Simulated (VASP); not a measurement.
VASP runs on KI (space group Fm-3m) share one base input (PBE GGA, plane waves, VASP's PBE PAW potentials (set 64)) and change the settings named in each case.

File KPOINTS:
```
Automatic mesh
0
Gamma
7 7 7
0 0 0
```

### INCAR
```
SYSTEM = KI
PREC = Accurate; ENCUT = 300; LREAL = .FALSE.
LASPH = .TRUE.
EDIFF = 1E-6; NELM = 100; ALGO = Normal
LMAXMIX = 4
ISMEAR = -1; SIGMA = 0.05
GGA = PE
ISIF = 2
LWAVE = .FALSE.; LCHARG = .FALSE.
```

POSCAR:
```
KI
1
    0.0000000000     3.5566050000     3.5566050000
    3.5566050000     0.0000000000     3.5566050000
    3.5566050000     3.5566050000     0.0000000000
K I
1 1
Direct
  0.0000000000   0.0000000000   0.0000000000
  0.5000000000   0.5000000000   0.5000000000
```

POTCAR, in this order: K_sv I (PBE.64 set). Program: vasp_std.

```tsv
change	E(σ→0) (eV/atom)	pressure (GPa)
base run	-2.7807	0.25
GGA = PS	-2.9069	…
GGA_COMPAT = .FALSE., LNONCOLLINEAR = .TRUE., LSORBIT = .TRUE., MAGMOM = 0.0 0.0 0.0 0.0 0.0 0.0, program vasp_ncl	-2.8439	0.26
KPOINTS 6×6×6 Γ-centred mesh	-2.7807	0.25
```

Q: What belongs in the gaps?

A: 
- GGA = PS, pressure (GPa): -0.54

Energies of different potentials or functionals have different zeros.  Unless said otherwise, spin-orbit coupling is left out, though it shifts the bands of the heavy elements here. At 300 eV the pressure can carry a Pulay error.

Left out are runs that ran out of time, are held back, or changed the cell or the kind of run, fixed moments of cells without a moment, rows past the twelfth, gaps on odd meshes, pressures of charged cells and columns that move by less than the noise.

The structure comes from a computed database's KI entry; how it stands against other phases isn't given here. The cell was not relaxed at this level, its lattice was scaled by up to 2.5 %.
